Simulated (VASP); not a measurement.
```
CdTe
1.0
    0.00000     3.02311     3.02311
    3.02311     0.00000     3.02311
    3.02311     3.02311     0.00000
Cd Te
1 1
Direct
  0.00000   0.00000   0.00000
  0.50000   0.50000   0.50000
```

These are r2SCAN+rVV10, VASP's PBE PAW potentials (set 64) (plane waves; VASP) values and carry that method's errors. Run with 400 eV cut-off, 12×12×12 Γ-centred mesh, tetrahedra with Blöchl corrections, potentials Cd Te.

Problem. The job: CdTe (space group Fm-3m), 2 atoms, r2SCAN+rVV10, static run, 400 eV, 12×12×12 Γ-centred mesh, plus bands along a high-symmetry path. Roughly how much core time does it take on a busy server core?

Solution. About 6 core-minutes (one run on a shared machine, a rough figure). It had 72 irreducible k-points, 13 bands, up to 1018 plane waves and 22 electronic steps.

The structure comes from a measured CdTe entry (Fm-3m) of the Crystallography Open Database, whose conditions weren't checked. It was relaxed first, which changed the volume by -16 %. This is the rock-salt structure, which CdTe takes only under pressure; at ambient pressure it is zinc blende.
